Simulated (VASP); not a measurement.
# BaFeO2 (R-3m) in VASP: relaxation of cell and atoms with PBE

Aim: the relaxation of cell and atoms of BaFeO2 with PBE.

All numbers are computed with VASP 6.6.1; they aren't measurements. Logs are shortened: lines on timing, memory, paths and dates and some standing lists are left out, and cuts for length are marked.

### Step 1. The structure

Symmetry: R-3m, No. 166, trigonal system. Conventional cell: a = 3.305 Å, b = 3.305 Å, c = 17.069 Å, α = 90.00°, β = 90.00°, γ = 120.00°. Around Ba (site symmetry -3m) lie 6 O at 2.60 Å. Fe (site symmetry -3m) has 6 O at 2.19 Å as nearest neighbours. O (site symmetry 3m) has 3 Fe at 2.19 Å as nearest neighbours.

The cell was built by a generator and needn't be a form met in nature.

### Step 2. Relaxation of cell and atoms, PBE, collinear spin, ferromagnetic start

File INCAR:

```
SYSTEM = BaFeO2
PREC = Normal ; ENCUT = 520
EDIFF = 1E-4 ; ISMEAR = 0
SIGMA = 0.15 ; LREAL = .False.
LASPH = .True. ; NELM = 60
ALGO = Fast ; ISIF = 3
LWAVE = .False. ; LCHARG = .False.
ISPIN = 2 ; MAGMOM = 0 3 0 0
LORBIT = 11 ; LMAXMIX = 4
GGA = PE ; IBRION = 2
NSW = 24 ; EDIFFG = -0.08
```

File KPOINTS:

```
Automatic mesh
0
Gamma
  5 5 5
  0 0 0
```

File POSCAR:

```
BaFeO2
1.0
    1.6526098100      0.9541347200      5.6897149600
   -1.6526098100      0.9541347200      5.6897149600
    0.0000000000     -1.9082694400      5.6897149600
Ba Fe O
1 1 2
Direct
    0.0000000000      0.0000000000      0.0000000000
    0.5000000000      0.5000000000      0.5000000000
    0.7703652400      0.7703652400      0.7703652400
    0.2296347600      0.2296347600      0.2296347600
```

Potentials or basis: VASP PAW PBE potentials, release 64 (Ba_sv, Fe, O).

Started as:

```
$ cat potpaw_PBE.64/Ba_sv/POTCAR potpaw_PBE.64/Fe/POTCAR potpaw_PBE.64/O/POTCAR > POTCAR
$ mpirun -np 1 vasp_std > vasp.out
```

OUTCAR:

```text
SYSTEM = BaFeO2
   PREC = Normal
   ENCUT = 520
   EDIFF = 1E-4
   ISMEAR = 0
   LREAL = .False.
   LASPH = .True.
   NELM = 60
   ISIF = 3
   ISPIN = 2
   LORBIT = 11
   GGA = PE
   IBRION = 2
   NSW = 24
   EDIFFG = -0.08

 ion  position               nearest neighbor table
   1  0.000  0.000  0.000-   3 2.60   3 2.60   4 2.60   4 2.60   3 2.60   4 2.60   2 3.43   2 3.43
                             2 3.43   2 3.43   2 3.43   2 3.43
   2  0.500  0.500  0.500-   4 2.19   4 2.19   3 2.19   3 2.19   4 2.19   3 2.19   1 3.43   1 3.43
                             1 3.43   1 3.43   1 3.43   1 3.43
   3  0.770  0.770  0.770-   2 2.19   2 2.19   2 2.19   1 2.60   1 2.60   1 2.60
   4  0.230  0.230  0.230-   2 2.19   2 2.19   2 2.19   1 2.60   1 2.60   1 2.60

  LATTYP: Found a trigonal (rhomboedric) cell.
 ALAT       =     6.0011955954
 COS(alpha) =     0.8483316068

  Lattice vectors:

 A1 = (   1.6526098100,   0.9541347200,   5.6897149600)
 A2 = (  -1.6526098100,   0.9541347200,   5.6897149600)
 A3 = (   0.0000000000,  -1.9082694400,   5.6897149600)

Analysis of symmetry for initial positions (statically):
=====================================================================
 Subroutine PRICEL returns:
 Original cell was already a primitive cell.

 Routine SETGRP: Setting up the symmetry group for a
 trigonal (rhombohedral) supercell.

 Subroutine GETGRP returns: Found 12 space group operations
 (whereof 12 operations were pure point group operations)
 out of a pool of 12 trial point group operations.

The static configuration has the point symmetry D_3d.

Analysis of symmetry for dynamics (positions and initial velocities):
=====================================================================
 Subroutine PRICEL returns:
 Original cell was already a primitive cell.

 Routine SETGRP: Setting up the symmetry group for a
 trigonal (rhombohedral) supercell.

 Subroutine GETGRP returns: Found 12 space group operations
 (whereof 12 operations were pure point group operations)
 out of a pool of 12 trial point group operations.

The dynamic configuration has the point symmetry D_3d.

Analysis of structural, dynamic, and magnetic symmetry:
=====================================================================
 Subroutine PRICEL returns:
 Original cell was already a primitive cell.

 Routine SETGRP: Setting up the symmetry group for a
 trigonal (rhombohedral) supercell.

 Subroutine GETGRP returns: Found 12 space group operations
 (whereof 12 operations were pure point group operations)
 out of a pool of 12 trial point group operations.

The overall configuration has the point symmetry D_3d.

 Subroutine INISYM returns: Found 12 space group operations
 (whereof 12 operations are pure point group operations),
 and found     1 'primitive' translations

----------------------------------------------------------------------------------------

                                     Primitive cell

  volume of cell :      53.8297

  direct lattice vectors                    reciprocal lattice vectors
     1.652609810  0.954134720  5.689714960     0.302551756  0.174678338  0.058585243
    -1.652609810  0.954134720  5.689714960    -0.302551756  0.174678338  0.058585243
     0.000000000 -1.908269440  5.689714960     0.000000000 -0.349356675  0.058585243

  length of vectors
     6.001195595  6.001195595  6.001195596     0.354234834  0.354234834  0.354234833

  position of ions in fractional coordinates (direct lattice)
     0.000000000  0.000000000  0.000000000
     0.500000000  0.500000000  0.500000000
     0.770365240  0.770365240  0.770365240
     0.229634760  0.229634760  0.229634760

  ion indices of the primitive-cell ions
   primitive index   ion index
                 1           1
                 2           2
                 3           3
                 4           4

----------------------------------------------------------------------------------------

 KPOINTS: Automatic mesh

Automatic generation of k-mesh.
 Grid dimensions read from file:
 generate k-points for:    5    5    5

 Generating k-lattice:

  Cartesian coordinates                     Fractional coordinates (reciprocal lattice)
     0.060510351  0.034935668  0.011717049     0.200000000  0.000000000 -0.000000000
    -0.060510351  0.034935668  0.011717049     0.000000000  0.200000000 -0.000000000
     0.000000000 -0.069871335  0.011717049    -0.000000000 -0.000000000  0.200000000

  Length of vectors
     0.070846967  0.070846967  0.070846967

  Shift w.r.t. Gamma in fractional coordinates (k-lattice)
     0.000000000  0.000000000  0.000000000

 Subroutine IBZKPT returns following result:
 ===========================================

 Found     19 irreducible k-points:

 Following reciprocal coordinates:
            Coordinates               Weight
  0.000000  0.000000  0.000000      1.000000
  0.200000  0.000000  0.000000      6.000000
  0.400000 -0.000000  0.000000      6.000000
  0.200000  0.200000  0.000000      6.000000
  0.400000  0.200000  0.000000     12.000000
 -0.400000  0.200000 -0.000000     12.000000
[... 11 lines left out ...]
  0.400000  0.400000  0.400000      2.000000
 -0.400000  0.400000  0.400000      6.000000
   k-points           NKPTS =     19   k-points in BZ     NKDIM =     19   number of bands    NBANDS=     21
   number of dos      NEDOS =    301   number of ions     NIONS =      4
   total plane-waves  NPLWV =  46656
   dimension x,y,z NGX =    36 NGY =   36 NGZ =   36
   dimension x,y,z NGXF=    72 NGYF=   72 NGZF=   72
   ions per type =               1   1   2
   NGX,Y,Z   is equivalent  to a cutoff of   9.97,  9.97,  9.97 a.u.
   NGXF,Y,Z  is equivalent  to a cutoff of  19.95, 19.95, 19.95 a.u.
 SYSTEM =  BaFeO2
   PREC   = normal    normal or accurate (medium, high low for compatibility)
   ISTART =      0    job   : 0-new  1-cont  2-samecut
   ICHARG =      2    charge: 1-file 2-atom 10-const
   ISPIN  =      2    spin polarized calculation?
   LNONCOLLINEAR =      F non collinear calculations
   LSORBIT =      F    spin-orbit coupling
   LASPH  =      T    aspherical Exc in radial PAW
   ENCUT  =  520.0 eV  38.22 Ry    6.18 a.u.  11.16 11.16 11.16*2*pi/ulx,y,z
   NELM   =     60;   NELMIN=  2; NELMDL= -5     # of ELM steps
   EDIFF  = 0.1E-03   stopping-criterion for ELM
   LREAL  =      F    real-space projection
   EDIFFG = -.8E-01   stopping-criterion for IOM
   NSW    =     24    number of steps for IOM
   IBRION =      2    ionic relax: 0-MD 1-quasi-New 2-CG
   NFREE  =      1    steps in history (QN), initial steepest desc. (CG)
   ISIF   =      3    stress and relaxation
   ISYM   =      2    0-nonsym 1-usesym 2-fastsym
   POTIM  = 0.5000    time-step for ionic-motion
   TEBEG  =    0.0;   TEEND  =   0.0 temperature during run
   PSTRESS=    0.0 pullay stress
   NELECT =      30.0000    total number of electrons
   NUPDOWN=      -1.0000    fix difference up-down
   EMIN   =  10.00;   EMAX   =-10.00  energy-range for DOS
   EFERMI =   0.00;   METHOD = LEGACY
   ISMEAR =     0;   SIGMA  =   0.15  broadening in eV -4-tet -1-fermi 0-gaus
   EFERMI_NEDOS =   21; number of points for ismear=-14 and -15
   IALGO  =     68    algorithm
   IMIX   =      4    mixing-type and parameters
     AMIX     =   0.40;   BMIX     =  1.00
     AMIX_MAG =   1.60;   BMIX_MAG =  1.00
  volume/ion in A,a.u.               =      13.46        90.82
  Fermi-wavevector in a.u.,A,eV,Ry     =   1.347229  2.545893 24.694916  1.815025
  Thomas-Fermi vector in A             =   2.474996
   LORBIT       =     11    0 simple, 1 ext, 2 COOP (PROOUT), +10 PAW based schemes
   GGA     = PE    functional components
   LHFCALC =     F    Hartree Fock is set to
   AEXX    =    0.0000 exact exchange contribution
   IVDW    =     0    specifies the selected vdW correction
   LEPSILON=     F    determine dielectric tensor
   LRPA    =     F    only Hartree local field effects (RPA)
 conjugate gradient relaxation of ions
 spin polarized calculation
 RMM-DIIS sequential band-by-band and
 Gauss-broadening in eV      SIGMA  =   0.15
  energy-cutoff  :      520.00
  volume of cell :       53.83
 maximum number of plane-waves:      1465
   NGX = 23   NGY = 23   NGZ = 23

--------------------------------------- Ionic step        1  -------------------------------------------

 number of electron      29.9999974 magnetization       3.9903089

 Free energy of the ion-electron system (eV)
  ---------------------------------------------------
  ext. energy  EPLUGINS =         0.00000000
  ---------------------------------------------------
  free energy    TOTEN  =       -25.48180074 eV

  energy without entropy =      -25.47644737  energy(sigma->0) =      -25.47912406

------------------------ aborting loop because EDIFF is reached ----------------------------------------

  FORCE on cell =-STRESS in cart. coord.  units (eV):
  Direction    XX          YY          ZZ          XY          YZ          ZX
  --------------------------------------------------------------------------------------
  -------------------------------------------------------------------------------------
  Total        5.0397984      5.0397984      2.6768488      0.0000000      0.0000000      0.0000000
  in kB      150.0036957    150.0036961     79.6732701      0.0000000      0.0000000      0.0000000
  external PRESSURE =     126.5602206 kB  Pullay stress =       0.0000000 kB
[... 175 lines left out ...]
  energy  without entropy=      -25.7439763442  energy(sigma->0) =      -25.74537520

--------------------------------------- Ionic step        6  -------------------------------------------

 number of electron      29.9999990 magnetization       4.0000000

 Free energy of the ion-electron system (eV)
  ---------------------------------------------------
  ext. energy  EPLUGINS =         0.00000000
  ---------------------------------------------------
  free energy    TOTEN  =       -25.75650152 eV

  energy without entropy =      -25.75423359  energy(sigma->0) =      -25.75536755

 E-fermi :   4.5392     XC(G=0): -10.8006

 val. band max:        4.3602850415   @ k =   0.2000   0.2000   0.0000
 cond. band min:       4.7083080830   @ k =   0.0000   0.0000   0.0000
 fundamental gap:      0.3480230415
 Fermi energy:         4.5391801043

 spin component 1

 k-point     1 :       0.0000    0.0000    0.0000
  band No.  band energies     occupation
      1     -23.4222      1.00000
      2     -13.7137      1.00000
      3     -13.5818      1.00000
      4      -7.6848      1.00000
      5      -7.3610      1.00000
      6      -7.3610      1.00000
[... 429 lines left out ...]
      4      -8.1926      1.00000
      5      -7.7912      1.00000
      6      -7.6045      1.00000
[... 13 lines left out ...]
     20       8.0622      0.00000
     21       9.3298      0.00000
 Fermi energy:         4.5391801043

 spin component 2

 k-point     1 :       0.0000    0.0000    0.0000
  band No.  band energies     occupation
      1     -23.4339      1.00000
      2     -13.3989      1.00000
      3     -13.3116      1.00000
      4      -7.6485      1.00000
      5      -7.3820      1.00000
      6      -7.3820      1.00000
[... 476 lines left out ...]
  FREE ENERGIE OF THE ION-ELECTRON SYSTEM (eV)
  ---------------------------------------------------
  free  energy   TOTEN  =       -25.7565015171 eV

  energy  without entropy=      -25.7542335925  energy(sigma->0) =      -25.75536755

 reached required accuracy - stopping structural energy minimisation

 total charge

# of ion       s       p       d       tot
------------------------------------------
    1        2.022   5.620   0.446   8.088
    2        0.277   0.282   5.956   6.515
    3        1.567   3.376   0.000   4.943
    4        1.567   3.376   0.000   4.943
--------------------------------------------------
tot          5.432  12.655   6.402  24.489

 magnetization (x)

# of ion       s       p       d       tot
------------------------------------------
    1        0.001   0.005  -0.034  -0.028
    2        0.016   0.018   3.563   3.596
    3        0.011   0.161   0.000   0.172
    4        0.011   0.161   0.000   0.172
--------------------------------------------------
tot          0.039   0.346   3.529   3.913
```

Wall time 2.5 min (1 thread of Intel Xeon Platinum 8488C (Sapphire Rapids), shared host); peak memory 0.27 GiB.

What came out:

* Free energy: -25.7565 eV
* Relaxed volume: 14.96 Å³/atom
* Relaxed cell: a = 5.958 Å, b = 5.958 Å, c = 5.958 Å, α = 34.28°, β = 34.28°, γ = 34.28°
* Space group after relaxing (to 0.05 Å): R-3m (No. 166)
* Energy gained by relaxing: 68.7 meV/atom
* Ionic steps: 6
* Pressure after relaxing: -0.6 GPa
* Largest force after relaxing: 0.043 eV/Å
* Band gap on the k mesh: 0.35 eV, indirect (least direct gap 0.50 eV)
* Net moment: 4.00 μB per cell
* Site moments: Ba -0.03; Fe +3.60; O +0.17 μB
* Valence electrons inside the program's atomic spheres: Ba 8.09; Fe 6.51; O 4.94

Forces on the atoms (eV/Å):
```
Ba   0.000  0.000  0.000
Fe   0.000  0.000  0.000
O    0.000  0.000  0.043
O    0.000  0.000 -0.043
```

The path:
```
step  energy change (eV)  largest force (eV/Å)  pressure (GPa)  volume (Å³)
   1              0.0000                0.4231           12.66        53.83
   2             -0.1810                0.1726           -5.54        62.53
   3             -0.2289                0.0027           -0.34        59.56
   4             -0.2285                0.0267           -1.21        59.80
   5             -0.2650                0.0066           -0.72        59.84
   6             -0.2747                0.0429           -0.57        59.83
```

Final structure:
```
CELL_PARAMETERS angstrom
1.75588 1.01376 5.60202
-1.75588 1.01376 5.60202
0.00000 -2.02752 5.60202
ATOMIC_POSITIONS crystal
Ba 0.00000 0.00000 0.00000
Fe 0.50000 0.50000 0.50000
O 0.77131 0.77131 0.77131
O 0.22869 0.22869 0.22869
```

Caveat: the k mesh is coarse (spacing up to 0.45 Å⁻¹), so the values aren't converged; spin-orbit coupling is left out, which moves the levels of the heavy elements; an odd mesh through Γ misses points on the zone boundary, where band edges often lie; a cell with one magnetic atom can't hold antiferromagnetic order, which such compounds often take; the relaxation stopped at a loose force limit of 0.08 eV/Å, so its end isn't a converged minimum.
